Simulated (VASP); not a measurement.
Calculation: PBE GGA, VASP's PBE PAW potentials (set 64) (plane waves; VASP).

The input files of a VASP run:

**INCAR**
```
SYSTEM = Rb
PREC = Accurate
ENCUT = 500
EDIFF = 1E-6
NELM = 100
ALGO = Normal
LREAL = .FALSE.
LASPH = .TRUE.
ISMEAR = 1
SIGMA = 0.1
GGA = PE
LMAXMIX = 4
LWAVE = .FALSE.
LCHARG = .FALSE.
IBRION = 2
ISIF = 3
NSW = 40
EDIFFG = -0.02
PSTRESS = 200
```

KPOINTS:
```
K-points
0
G
  12 12 12
0 0 0
```

File POSCAR:
```
Rb
1
   -2.1421651962     2.1421651962     2.1421651962
    2.1421651962    -2.1421651962     2.1421651962
    2.1421651962     2.1421651962    -2.1421651962
Rb
1
Direct
  0.0000000000   0.0000000000   0.0000000000
```

POTCAR, in this order: Rb_sv (PBE.64 set). Program: vasp_std.

What VASP printed:

OUTCAR:
```
 ion  position               nearest neighbor table
   1  0.000  0.000  0.000-
  LATTYP: Found a body centered cubic cell.
 ALAT       =     4.2843303924
 Subroutine PRICEL returns:
 Original cell was already a primitive cell.
 Subroutine GETGRP returns: Found 48 space group operations
The static configuration has the point symmetry O_h .
The dynamic configuration has the point symmetry O_h .
 Subroutine INISYM returns: Found 48 space group operations
 Subroutine IBZKPT returns following result:
 Found     72 irreducible k-points:

 Following reciprocal coordinates:
            Coordinates               Weight
  0.000000  0.000000  0.000000      1.000000
  0.083333  0.000000  0.000000     12.000000
  0.166667  0.000000  0.000000     12.000000
  0.250000  0.000000  0.000000     12.000000
  0.333333  0.000000  0.000000     12.000000
  0.416667  0.000000  0.000000     12.000000
  0.500000  0.000000  0.000000      6.000000
  0.083333  0.083333  0.000000     24.000000
  0.166667  0.083333  0.000000     48.000000
  0.250000  0.083333 -0.000000     48.000000
  0.333333  0.083333  0.000000     48.000000
  0.416667  0.083333  0.000000     48.000000
  0.166667  0.166667  0.000000     24.000000
  0.250000  0.166667 -0.000000     48.000000
  0.333333  0.166667  0.000000     48.000000
  0.416667  0.166667 -0.000000     24.000000
  0.250000  0.250000  0.000000     24.000000
  0.333333  0.250000  0.000000     48.000000
  0.333333  0.333333  0.000000      8.000000
  0.083333  0.083333  0.083333      8.000000
  0.166667  0.083333  0.083333     24.000000
  0.250000  0.083333  0.083333     24.000000
  0.333333  0.083333  0.083333     24.000000
  0.416667  0.083333  0.083333     12.000000
 -0.083333  0.083333  0.083333      6.000000
  0.166667  0.166667  0.083333     24.000000
  0.250000  0.166667  0.083333     48.000000
  0.333333  0.166667  0.083333     48.000000
 -0.166667  0.166667  0.083333     24.000000
  0.250000  0.250000  0.083333     24.000000
  0.333333  0.250000  0.083333     24.000000
 -0.250000  0.250000  0.083333     24.000000
 -0.166667  0.250000  0.083333     24.000000
 -0.333333  0.333333  0.083333     24.000000
 -0.250000  0.333333  0.083333     48.000000
 -0.416667  0.416667  0.083333     24.000000
 -0.333333  0.416667  0.083333     48.000000
 -0.250000  0.416667  0.083333     24.000000
  0.500000  0.500000  0.083333     12.000000
 -0.416667  0.500000  0.083333     48.000000
   k-points           NKPTS =     72   k-points in BZ     NKDIM =     72   number of bands    NBANDS=      8
   number of dos      NEDOS =    301   number of ions     NIONS =      1
   total plane-waves  NPLWV =  21952
   dimension x,y,z NGX =    28 NGY =   28 NGZ =   28
   dimension x,y,z NGXF=    56 NGYF=   56 NGZF=   56
   ions per type =               1
   PREC   = accura    normal or accurate (medium, high low for compatibility)
   ISTART =      0    job   : 0-new  1-cont  2-samecut
   ICHARG =      2    charge: 1-file 2-atom 10-const
   ISPIN  =      1    spin polarized calculation?
   LNONCOLLINEAR =      F non collinear calculations
   LSORBIT =      F    spin-orbit coupling
   INIWAV =      1    electr: 0-lowe 1-rand  2-diag
   ENCUT  =  500.0 eV  36.75 Ry    6.06 a.u.   6.76  6.76  6.76*2*pi/ulx,y,z
   NELM   =    100;   NELMIN=  2; NELMDL= -5     # of ELM steps
   EDIFF  = 0.1E-05   stopping-criterion for ELM
   LREAL  =      F    real-space projection
   NLSPLINE    = F    spline interpolate recip. space projectors
   LMAXMIX     =    4 max onsite mixed and CHGCAR
   VOSKOWN=      0    Vosko Wilk Nusair interpolation
...
```

**OSZICAR**
```
       N       E                     dE             d eps       ncg     rms          rms(c)
DAV:   1     0.343665114305E+02    0.34367E+02   -0.41717E+03  1152   0.913E+02
DAV:   2     0.874026088689E+00   -0.33492E+02   -0.32659E+02  1400   0.140E+02
DAV:   3    -0.511901456895E-01   -0.92522E+00   -0.92295E+00  1656   0.267E+01
DAV:   4    -0.686918964949E-01   -0.17502E-01   -0.17000E-01  1752   0.236E+00
DAV:   5    -0.688175877036E-01   -0.12569E-03   -0.12555E-03  1680   0.145E-01    0.317E+00
DAV:   6    -0.586289617271E-01    0.10189E-01   -0.20020E-02  1352   0.100E+00    0.204E+00
DAV:   7    -0.586765433075E-01   -0.47582E-04   -0.29710E-02  1640   0.126E+00    0.325E-01
DAV:   8    -0.585978158033E-01    0.78728E-04   -0.26665E-03  1472   0.447E-01    0.282E-02
DAV:   9    -0.585907686781E-01    0.70471E-05   -0.76540E-05  1656   0.701E-02    0.192E-02
DAV:  10    -0.585911907496E-01   -0.42207E-06   -0.50276E-06  1528   0.193E-02
   1 F= 0.48497900E+01 E0= 0.48500581E+01  d E =0.484979E+01
       N       E                     dE             d eps       ncg     rms          rms(c)
DAV:   1    -0.814400892056E+01   -0.80854E+01   -0.21703E+02  1232   0.121E+02    0.149E+01
DAV:   2    -0.153909843935E+00    0.79901E+01   -0.13840E+01  1160   0.263E+01    0.651E+00
DAV:   3     0.121830965966E+01    0.13722E+01   -0.90732E+00  1672   0.188E+01    0.793E-01
DAV:   4     0.116462144544E+01   -0.53688E-01   -0.63690E-02  1368   0.268E+00    0.454E-01
DAV:   5     0.112126680903E+01   -0.43355E-01   -0.61481E-02  1312   0.205E+00    0.407E-01
DAV:   6     0.111995485174E+01   -0.13120E-02   -0.62063E-03  1912   0.795E-01    0.906E-02
DAV:   7     0.111970616737E+01   -0.24868E-03   -0.16183E-03  1472   0.258E-01    0.410E-02
DAV:   8     0.111971913356E+01    0.12966E-04   -0.42764E-05  1672   0.395E-02    0.653E-03
DAV:   9     0.111971914481E+01    0.11249E-07   -0.12525E-06  1232   0.807E-03
   2 F= 0.44821597E+01 E0= 0.44823713E+01  d E =-.367630E+00
       N       E                     dE             d eps       ncg     rms          rms(c)
DAV:   1     0.838260279739E+00   -0.28146E+00   -0.26360E+00  1256   0.123E+01    0.175E+00
DAV:   2     0.931891282623E+00    0.93631E-01   -0.21883E-01  1192   0.407E+00    0.793E-01
DAV:   3     0.956742850100E+00    0.24852E-01   -0.14020E-01  1664   0.245E+00    0.183E-01
DAV:   4     0.956431949760E+00   -0.31090E-03   -0.18408E-03  1200   0.424E-01    0.950E-02
DAV:   5     0.955833137629E+00   -0.59881E-03   -0.18559E-03  1600   0.464E-01    0.959E-02
DAV:   6     0.956293764390E+00    0.46063E-03   -0.29229E-04  1760   0.191E-01    0.879E-02
DAV:   7     0.955739843519E+00   -0.55392E-03   -0.76463E-04  1664   0.297E-01    0.338E-03
DAV:   8     0.955738944230E+00   -0.89929E-06   -0.13560E-06  1272   0.126E-02
   3 F= 0.44741172E+01 E0= 0.44748972E+01  d E =-.375673E+00
       N       E                     dE             d eps       ncg     rms          rms(c)
DAV:   1     0.877293574235E+00   -0.78446E-01   -0.37793E-01  1256   0.469E+00    0.631E-01
DAV:   2     0.890535301504E+00    0.13242E-01   -0.30668E-02  1192   0.153E+00    0.291E-01
DAV:   3     0.893902418293E+00    0.33671E-02   -0.18994E-02  1664   0.898E-01    0.602E-02
DAV:   4     0.893847913180E+00   -0.54505E-04   -0.22594E-04  1192   0.153E-01    0.329E-02
DAV:   5     0.893779545847E+00   -0.68367E-04   -0.25097E-04  1568   0.162E-01    0.286E-02
DAV:   6     0.893844662165E+00    0.65116E-04   -0.38076E-05  1760   0.677E-02    0.249E-02
DAV:   7     0.893764851500E+00   -0.79811E-04   -0.96594E-05  1696   0.104E-01    0.688E-04
DAV:   8     0.893764739251E+00   -0.11225E-06   -0.15473E-07   688   0.409E-03
   4 F= 0.44726566E+01 E0= 0.44730009E+01  d E =-.377133E+00
       N       E                     dE             d eps       ncg     rms          rms(c)
DAV:   1     0.867374671924E+00   -0.26390E-01   -0.57865E-02  1256   0.184E+00    0.238E-01
DAV:   2     0.869349115788E+00    0.19744E-02   -0.46171E-03  1192   0.596E-01    0.113E-01
DAV:   3     0.869838280763E+00    0.48916E-03   -0.28126E-03  1672   0.344E-01    0.251E-02
DAV:   4     0.869830452044E+00   -0.78287E-05   -0.33031E-05  1200   0.595E-02    0.148E-02
DAV:   5     0.869824823981E+00   -0.56281E-05   -0.38317E-05  1560   0.627E-02    0.924E-03
DAV:   6     0.869830210727E+00    0.53867E-05   -0.18220E-06  1040   0.160E-02    0.705E-03
DAV:   7     0.869821231373E+00   -0.89794E-05   -0.69902E-06  1608   0.289E-02    0.144E-04
DAV:   8     0.869821248525E+00    0.17152E-07   -0.32177E-08   584   0.173E-03
   5 F= 0.44726103E+01 E0= 0.44728658E+01  d E =-.377180E+00
       N       E                     dE             d eps       ncg     rms          rms(c)
DAV:   1     0.869906425193E+00    0.85194E-04   -0.68016E-07   600   0.667E-03    0.780E-04
DAV:   2     0.869906469163E+00    0.43970E-07   -0.71659E-08   584   0.224E-03
   6 F= 0.44726098E+01 E0= 0.44728656E+01  d E =-.478024E-06
       N       E                     dE             d eps       ncg     rms          rms(c)
DAV:   1     0.870161889748E+00    0.25546E-03   -0.57610E-06  1192   0.184E-02    0.251E-03
DAV:   2     0.870162177705E+00    0.28796E-06   -0.49302E-07   584   0.639E-03
   7 F= 0.44726084E+01 E0= 0.44728651E+01  d E =-.185731E-05
       N       E                     dE             d eps       ncg     rms          rms(c)
DAV:   1     0.870163240923E+00    0.13512E-05   -0.28016E-07   600   0.406E-03    0.106E-04
DAV:   2     0.870163203546E+00   -0.37376E-07   -0.38627E-08   584   0.135E-03
   8 F= 0.44726084E+01 E0= 0.44728649E+01  d E =0.235430E-07
```

OUTCAR:
```
------------------------ aborting loop because EDIFF is reached ----------------------------------------
  FORCE on cell =-STRESS in cart. coord.  units (eV):
  Direction    XX          YY          ZZ          XY          YZ          ZX
  --------------------------------------------------------------------------------------
  Total        3.5828618      3.5828618      3.5828618      0.0000000      0.0000000      0.0000000
  in kB      198.9127716    198.9127716    198.9127716      0.0000000      0.0000000      0.0000000
  external PRESSURE =      -1.0872284 kB  Pullay stress =     200.0000000 kB
  volume of cell :       28.86
      direct lattice vectors                 reciprocal lattice vectors
    -1.932291575  1.932291575  1.932291575     0.000000000  0.258760120  0.258760120
     1.932291575 -1.932291575  1.932291575     0.258760120  0.000000000  0.258760120
     1.932291575  1.932291575 -1.932291575     0.258760120  0.258760120  0.000000000
 POSITION                                       TOTAL-FORCE (eV/Angst)
 -----------------------------------------------------------------------------------
      1.93229      1.93229     -1.93229         0.000000      0.000000      0.000000
 -----------------------------------------------------------------------------------
    total drift:                                0.000000      0.000000     -0.000000
  FREE ENERGIE OF THE ION-ELECTRON SYSTEM (eV)
  ---------------------------------------------------
  free  energy   TOTEN  =         0.8701632035 eV

  energy  without entropy=        0.8709325461  energy(sigma->0) =        0.87041965
  enthalpy is  TOTEN    =         4.4726084217 eV   P V=        3.6024452182

 reached required accuracy - stopping structural energy minimisation
```
(Selected blocks of OUTCAR.)

### CONTCAR
```
Rb
   1.00000000000000
    -1.9322915746479778    1.9322915746479783    1.9322915746479783
     1.9322915746479778   -1.9322915746479783    1.9322915746479783
     1.9322915746479778    1.9322915746479783   -1.9322915746479783
  Rb
     1
Direct
     0.0000000000000000    0.0000000000000000    1.0000000000000000
```

OUTCAR:
```
 val. band max:        4.6483363699   @ k =   0.5000   0.5000   0.3333

 cond. band min:       4.6896388233   @ k =  -0.4167   0.4167   0.1667


 Fermi energy:         4.6559782030

 k-point     1 :       0.0000    0.0000    0.0000
  band No.  band energies     occupation
      1     -25.0451      2.00000
      2      -7.8450      2.00000
      3      -7.8450      2.00000
      4      -7.8450      2.00000
      5       1.7669      2.00000
      6       8.9856      0.00000
      7       8.9856      0.00000
      8       8.9856      0.00000

 k-point     2 :       0.0833    0.0000    0.0000
  band No.  band energies     occupation
      1     -25.0168      2.00000
      2      -8.0494      2.00000
      3      -7.8954      2.00000
      4      -7.8493      2.00000
      5       2.0720      2.00000
      6       8.7134      0.00000
      7       8.8073      0.00000
      8       9.2661      0.00000

 k-point     3 :       0.1667    0.0000    0.0000
  band No.  band energies     occupation
      1     -24.9383      2.00000
      2      -8.5633      2.00000
      3      -8.0293      2.00000
      4      -7.8614      2.00000
      5       2.8381      2.00000
      6       8.1044      0.00000
      7       8.1306      0.00000
      8      10.0859      0.00000

 k-point     4 :       0.2500    0.0000    0.0000
  band No.  band energies     occupation
      1     -24.8281      2.00000
      2      -9.1882      2.00000
      3      -8.2043      2.00000
      4      -7.8782      2.00000
      5       3.6578      2.00000
      6       7.4582      0.00000
      7       7.5230      0.00000
      8      11.0961      0.00000

 k-point     5 :       0.3333    0.0000    0.0000
  band No.  band energies     occupation
      1     -24.7142      2.00000
      2      -9.7514      2.00000
      3      -8.3709      2.00000
      4      -7.8956      2.00000
      5       3.9996      2.00000
      6       6.9349      0.00000
      7       7.7134      0.00000
...
```

Energy and stress use the plane-wave basis of the starting cell.

The compound is Rb in the bcc structure. This run relaxes it under an external pressure of 20 GPa, where real rubidium is no longer bcc, so the cell is hypothetical. Symmetry was kept, so distortions that lower it aren't found.
